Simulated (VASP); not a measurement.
# LuCuSe2 (CuAu-ordered zincblende type (invented)) in VASP: a series of runs

LuCuSe2 (CuAu-ordered zincblende type (invented)) is run at these levels: PBEsol; tasks: single point.

Program: VASP 6.6.1. These are calculated values, not measurements. Logs are shortened: lines on timing, memory, paths and dates and some standing lists are left out, and cuts for length are marked.

### Step 1. The cell of the first run

Symmetry: P-4m2, No. 115, tetragonal system. Conventional cell: a = 4.194 Å, b = 4.194 Å, c = 5.610 Å, α = 90.00°, β = 90.00°, γ = 90.00°. Within 3.2 Å of Cu (site symmetry -4m2) lie 4 Se at 2.42 Å. Within 3.5 Å of Lu (site symmetry -4m2) lie 4 Se at 2.64 Å. Se (site symmetry 2mm) has 2 Cu at 2.42 Å and 2 Lu at 2.64 Å within 3.2 Å.

### Step 2. Single point, PBEsol (strain hydro of -0.005, then relaxed in part)

INCAR reads:

```
PREC     = Accurate       # precision mode
ENCUT    = 520            # plane-wave cutoff, eV
EDIFF    = 1E-6           # SCF threshold, eV
ISMEAR   = 0              # smearing method
SIGMA    = 0.01           # smearing width, eV
LREAL    = False          # projectors in reciprocal space
LASPH    = True           # aspherical terms in the spheres
NELM     = 60             # most SCF steps
ALGO     = Normal         # electronic algorithm
ISIF     = 2              # what is computed and relaxed
LWAVE    = False          # write WAVECAR
LCHARG   = True           # write CHGCAR
GGA      = PS             # functional
LELF     = True           # ELF
LVHAR    = True         
NBANDS   = 32             # bands
```

KPOINTS reads:

```
Automatic mesh
0
Gamma
  6 6 4
```

POSCAR reads:

```
LuCuSe2
1.0
    4.1941894792      0.0000000000      0.0000000000
    0.0000000000      4.1941894792      0.0000000000
    0.0000000000      0.0000000000      5.6103055160
Cu Lu Se
1 1 2
Direct
    0.0000000000      0.0000000000      0.0000000000
    0.5000000000      0.5000000000      0.5000000000
    0.0000000000      0.5000000000      0.2143113559
    0.5000000000      0.0000000000      0.7856886441
```

Potentials or basis: VASP PAW PBE potentials, release 64 (Cu, Lu, Se).

Launch:

```
$ cat potpaw_PBE.64/Cu/POTCAR potpaw_PBE.64/Lu/POTCAR potpaw_PBE.64/Se/POTCAR > POTCAR
$ mpirun -np 1 vasp_std > vasp.out
```

OUTCAR:

```text
PREC = Accurate
   ENCUT = 520
   EDIFF = 1E-6
   ISMEAR = 0
   LREAL = False
   LASPH = True
   NELM = 60
   ISIF = 2
   GGA = PS

 ion  position               nearest neighbor table
   1  0.000  0.000  0.000-   3 2.42   4 2.42   3 2.42   4 2.42
   2  0.500  0.500  0.500-   3 2.64   4 2.64   4 2.64   3 2.64
   3  0.000  0.500  0.214-   1 2.42   1 2.42   2 2.64   2 2.64
   4  0.500  0.000  0.786-   1 2.42   1 2.42   2 2.64   2 2.64

  LATTYP: Found a simple tetragonal cell.
 ALAT       =     4.1941894792
 C/A-ratio  =     1.3376375922

  Lattice vectors:

 A1 = (   4.1941894792,   0.0000000000,   0.0000000000)
 A2 = (   0.0000000000,   4.1941894792,   0.0000000000)
 A3 = (   0.0000000000,   0.0000000000,   5.6103055160)

Analysis of symmetry for initial positions (statically):
=====================================================================
 Subroutine PRICEL returns:
 Original cell was already a primitive cell.

 Routine SETGRP: Setting up the symmetry group for a
 simple tetragonal supercell.

 Subroutine GETGRP returns: Found  8 space group operations
 (whereof  8 operations were pure point group operations)
 out of a pool of 16 trial point group operations.

The static configuration has the point symmetry D_2d.

Analysis of symmetry for dynamics (positions and initial velocities):
=====================================================================
 Subroutine PRICEL returns:
 Original cell was already a primitive cell.

 Routine SETGRP: Setting up the symmetry group for a
 simple tetragonal supercell.

 Subroutine GETGRP returns: Found  8 space group operations
 (whereof  8 operations were pure point group operations)
 out of a pool of 16 trial point group operations.

The dynamic configuration has the point symmetry D_2d.

 Subroutine INISYM returns: Found  8 space group operations
 (whereof  8 operations are pure point group operations),
 and found     1 'primitive' translations

----------------------------------------------------------------------------------------

                                     Primitive cell

  volume of cell :      98.6921

[... 87 lines left out ...]
   LNONCOLLINEAR =      F non collinear calculations
   LSORBIT =      F    spin-orbit coupling
   LASPH  =      T    aspherical Exc in radial PAW
   ENCUT  =  520.0 eV  38.22 Ry    6.18 a.u.   7.80  7.80 10.43*2*pi/ulx,y,z
   NELM   =     60;   NELMIN=  2; NELMDL= -5     # of ELM steps
   EDIFF  = 0.1E-05   stopping-criterion for ELM
   LREAL  =      F    real-space projection
   EDIFFG = 0.1E-04   stopping-criterion for IOM
   NSW    =      0    number of steps for IOM
   IBRION =     -1    ionic relax: 0-MD 1-quasi-New 2-CG
   NFREE  =      0    steps in history (QN), initial steepest desc. (CG)
   ISIF   =      2    stress and relaxation
   ISYM   =      2    0-nonsym 1-usesym 2-fastsym
   POTIM  = 0.5000    time-step for ionic-motion
   TEBEG  =    0.0;   TEEND  =   0.0 temperature during run
   PSTRESS=    0.0 pullay stress
   NELECT =      48.0000    total number of electrons
   NUPDOWN=      -1.0000    fix difference up-down
   EMIN   =  10.00;   EMAX   =-10.00  energy-range for DOS
   EFERMI =   0.00;   METHOD = LEGACY
   ISMEAR =     0;   SIGMA  =   0.01  broadening in eV -4-tet -1-fermi 0-gaus
   EFERMI_NEDOS =   21; number of points for ismear=-14 and -15
   IALGO  =     38    algorithm
   IMIX   =      4    mixing-type and parameters
     AMIX     =   0.40;   BMIX     =  1.00
     AMIX_MAG =   1.60;   BMIX_MAG =  1.00
  volume/ion in A,a.u.               =      24.67       166.50
  Fermi-wavevector in a.u.,A,eV,Ry     =   1.287442  2.432913 22.551754  1.657507
  Thomas-Fermi vector in A             =   2.419456
   LORBIT       =      0    0 simple, 1 ext, 2 COOP (PROOUT), +10 PAW based schemes
   GGA     = PS    functional components
   LHFCALC =     F    Hartree Fock is set to
   AEXX    =    0.0000 exact exchange contribution
   IVDW    =     0    specifies the selected vdW correction
   LEPSILON=     F    determine dielectric tensor
   LRPA    =     F    only Hartree local field effects (RPA)
 non-spin polarized calculation
 Gauss-broadening in eV      SIGMA  =   0.01
  energy-cutoff  :      520.00
  volume of cell :       98.69
 maximum number of plane-waves:      2680
 NGX is ok and might be reduce to    32
   NGX = 15   NGY = 15   NGZ = 21

 number of electron      48.0000009 magnetization

 Free energy of the ion-electron system (eV)
  ---------------------------------------------------
  ext. energy  EPLUGINS =         0.00000000
  ---------------------------------------------------
  free energy    TOTEN  =       -20.71993289 eV

  energy without entropy =      -20.71993289  energy(sigma->0) =      -20.71993289

 E-fermi :   2.8076     XC(G=0):  -9.7199

 val. band max:        2.6595349521   @ k =   0.0000   0.0000   0.5000
 cond. band min:       3.7547281713   @ k =   0.0000   0.0000   0.0000
 fundamental gap:      1.0951932191
 Fermi energy:         2.8076481954

 k-point     1 :       0.0000    0.0000    0.0000
  band No.  band energies     occupation
      1     -53.5203      2.00000
      2     -24.2625      2.00000
      3     -24.2184      2.00000
      4     -24.2184      2.00000
      5     -10.7429      2.00000
      6      -9.6810      2.00000
[... 829 lines left out ...]
     31       7.6423      0.00000
     32       9.7521      0.00000

 [... further k-points ...]

------------------------ aborting loop because EDIFF is reached ----------------------------------------

  FORCE on cell =-STRESS in cart. coord.  units (eV):
  Direction    XX          YY          ZZ          XY          YZ          ZX
  --------------------------------------------------------------------------------------
  -------------------------------------------------------------------------------------
  Total        0.8084855      0.8084855      0.7762123      0.0000000      0.0000000      0.0000000
  in kB       13.1250267     13.1250267     12.6011019      0.0000000      0.0000000      0.0000000
  external PRESSURE =      12.9503851 kB  Pullay stress =       0.0000000 kB

 VOLUME and BASIS-vectors are now :
 -----------------------------------------------------------------------------
  energy-cutoff  :      520.00
  volume of cell :       98.69
      direct lattice vectors                 reciprocal lattice vectors
     4.194189479  0.000000000  0.000000000     0.238425089  0.000000000  0.000000000
     0.000000000  4.194189479  0.000000000     0.000000000  0.238425089  0.000000000
     0.000000000  0.000000000  5.610305516     0.000000000  0.000000000  0.178243412

 POSITION                                       TOTAL-FORCE (eV/Angst)
 -----------------------------------------------------------------------------------
      0.00000      0.00000      0.00000         0.000000      0.000000      0.000000
      2.09709      2.09709      2.80515         0.000000      0.000000      0.000000
      0.00000      2.09709      1.20235         0.000000      0.000000     -0.011887
      2.09709      0.00000      4.40795        -0.000000     -0.000000      0.011887
 -----------------------------------------------------------------------------------
    total drift:                                0.000000      0.000000     -0.000000

  FREE ENERGIE OF THE ION-ELECTRON SYSTEM (eV)
  ---------------------------------------------------
  free  energy   TOTEN  =       -20.7199328854 eV

  energy  without entropy=      -20.7199328854  energy(sigma->0) =      -20.71993289
```

Wall time 58 s (1 thread of Intel Xeon Platinum 8488C (Sapphire Rapids), shared host); peak memory 0.27 GiB.

What came out:

```yaml
Free_energy: -20.7199 eV
Pressure: 1.3 GPa
Largest_force: 0.012 eV/Å
Band_gap_on_the_k_mesh: 1.10 eV (least direct gap 1.47 eV)
```

Forces in eV/Å, atoms in the order of the input:
```
Cu   0.000  0.000  0.000
Lu   0.000  0.000  0.000
Se   0.000  0.000 -0.012
Se   0.000  0.000  0.012
```

Levels at points of the mesh, in eV from the valence-band top:
| k point | band 22 | band 23 | band 24 | band 25 | band 26 | band 27 |
| --- | --- | --- | --- | --- | --- | --- |
| (0.00, 0.00, 0.00) | -0.68 | -0.37 | -0.37 | 1.10 | 1.76 | 2.11 |
| (0.50, 0.00, 0.00) | -1.32 | -0.70 | -0.57 | 2.52 | 3.23 | 3.42 |
| (0.50, 0.50, 0.00) | -1.80 | -1.41 | -0.98 | 1.62 | 1.71 | 1.71 |
| (0.00, 0.00, 0.50) | -0.86 | 0.00 | 0.00 | 2.22 | 3.43 | 3.53 |
| (0.50, 0.00, 0.50) | -1.24 | -0.45 | -0.21 | 2.24 | 2.65 | 3.11 |
| (0.50, 0.50, 0.50) | -1.76 | -1.65 | -1.08 | 2.15 | 2.15 | 3.67 |

Caveat: the cell differs from its parent crystal (strain hydro of -0.005, then relaxed in part); the PAW data sets were made with another functional, which shifts forces and pressure a little; spin-orbit coupling is left out, which moves the levels of the heavy elements. A k mesh can miss the band edges.

### Step 3. Single point, PBEsol (strain zz of -0.005, then relaxed in part)

INCAR reads:

```
SYSTEM = LuCuSe2
PREC = Accurate ; ENCUT = 520
EDIFF = 1E-6 ; ISMEAR = 0
SIGMA = 0.01 ; LREAL = .False.
LASPH = .True. ; NELM = 80
ALGO = Normal ; ISIF = 2
LWAVE = .False. ; LCHARG = .False.
GGA = PS ; NBANDS = 32
```

KPOINTS reads:

```
Automatic mesh
0
Gamma
  6 6 4
  0 0 0
```

POSCAR reads:

```
LuCuSe2
1.0
    4.2152658082      0.0000000000      0.0000000000
    0.0000000000      4.2152658082      0.0000000000
    0.0000000000      0.0000000000      5.6103055160
Cu Lu Se
1 1 2
Direct
    0.0000000000      0.0000000000      0.0000000000
    0.5000000000      0.5000000000      0.5000000000
    0.0000000000      0.5000000000      0.2147207483
    0.5000000000      0.0000000000      0.7852792517
```

Potentials or basis: VASP PAW PBE potentials, release 64 (Cu, Lu, Se).

Launch:

```
$ cat potpaw_PBE.64/Cu/POTCAR potpaw_PBE.64/Lu/POTCAR potpaw_PBE.64/Se/POTCAR > POTCAR
$ mpirun -np 1 vasp_std > vasp.out
```

Run time: 55 s. Hardware: 1 thread of Intel Xeon Platinum 8488C (Sapphire Rapids), shared host; peak memory 0.27 GiB.

It converged, with:

- Free energy: -20.7258 eV
- Pressure: 0.6 GPa
- Largest force: 0.012 eV/Å
- Band gap on the k mesh: 1.09 eV (least direct gap 1.45 eV)

Forces on the atoms (eV/Å):
```
Cu   0.000  0.000  0.000
Lu   0.000  0.000  0.000
Se   0.000  0.000 -0.012
Se   0.000  0.000  0.012
```

Levels at points of the mesh, in eV from the valence-band top:
```csv
k point,band 21,band 22,band 23,band 24,band 25,band 26,band 27,band 28
"(0.00, 0.00, 0.00)",-1.49,-0.65,-0.36,-0.36,1.09,1.78,2.09,3.41
"(0.50, 0.00, 0.00)",-1.30,-1.30,-0.69,-0.55,2.54,3.22,3.39,3.49
"(0.50, 0.50, 0.00)",-1.77,-1.75,-1.37,-0.93,1.66,1.72,1.72,3.35
"(0.00, 0.00, 0.50)",-1.64,-0.83,0.00,0.00,2.22,3.41,3.57,3.80
"(0.50, 0.00, 0.50)",-1.24,-1.22,-0.44,-0.19,2.24,2.65,3.11,3.65
"(0.50, 0.50, 0.50)",-1.79,-1.71,-1.60,-1.05,2.17,2.17,3.66,3.69
```

Caveat: the cell differs from its parent crystal (strain zz of -0.005, then relaxed in part); the PAW data sets were made with another functional, which shifts forces and pressure a little; spin-orbit coupling is left out, which moves the levels of the heavy elements.

[end of part 1 of 2]
